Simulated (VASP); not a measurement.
A convergence study with VASP on HfS2 (1T layered): one setting is varied, all else stays as given below, so the limit is that of these other settings.

```xyz
3
Lattice="1.8150 -3.1437 0.0000 1.8150 3.1437 0.0000 0.0000 0.0000 5.8500" Properties=species:S:1:pos:R:3 pbc="T T T"
Hf     0.0000     0.0000     0.0000
S      1.8150     1.0479     1.4625
S      1.8150    -1.0479     4.3875
```

These are PBE GGA, VASP's PBE PAW potentials (set 64) (plane waves; VASP) values and carry that method's errors. The tightest run used: 550 eV cut-off, 12×12×6 Monkhorst-Pack mesh, Gaussian smearing of 0.050 eV, potentials Hf_pv S.

Problem. The settings run are 1×1×1 mesh; 2×2×1 mesh; 3×3×2 mesh; 4×4×2 mesh; 5×5×2 mesh; 6×6×3 mesh; 7×7×4 mesh; 8×8×4 mesh; 9×9×4 mesh; 10×10×5 mesh; 11×11×6 mesh; 12×12×6 mesh. From which on does the stress (every component) stay within 0.5 GPa of the tightest run?

Solution. From 4×4×2 mesh on: it is off by 0.23 there and by no more than 0.5 in any finer run, while 3×3×2 mesh is off by 1.85.
```csv
setting,E (eV/atom),pressure (GPa),irreducible k-points,difference judged (GPa)
1×1×1 mesh,-4.8516,21.52,1,32.93
2×2×1 mesh,-7.7644,-1.32,2,2.98
3×3×2 mesh,-7.5573,1.17,4,1.85
4×4×2 mesh,-7.6375,0.06,10,0.23
5×5×2 mesh,-7.6201,0.35,7,0.29
6×6×3 mesh,-7.6290,0.19,33,0.04
7×7×4 mesh,-7.6266,0.25,24,0.07
8×8×4 mesh,-7.6282,0.21,72,0.01
9×9×4 mesh,-7.6278,0.22,38,0.02
10×10×5 mesh,-7.6280,0.21,140,0.00
11×11×6 mesh,-7.6280,0.22,78,0.00
12×12×6 mesh,-7.6280,0.21,234,0.00
```

Left out are rungs that failed or repeat a setting and relaxations that didn't move; long series are thinned to 24 rows.

The compound is HfS2 in the 1T layered structure. The cell was not relaxed at this level.
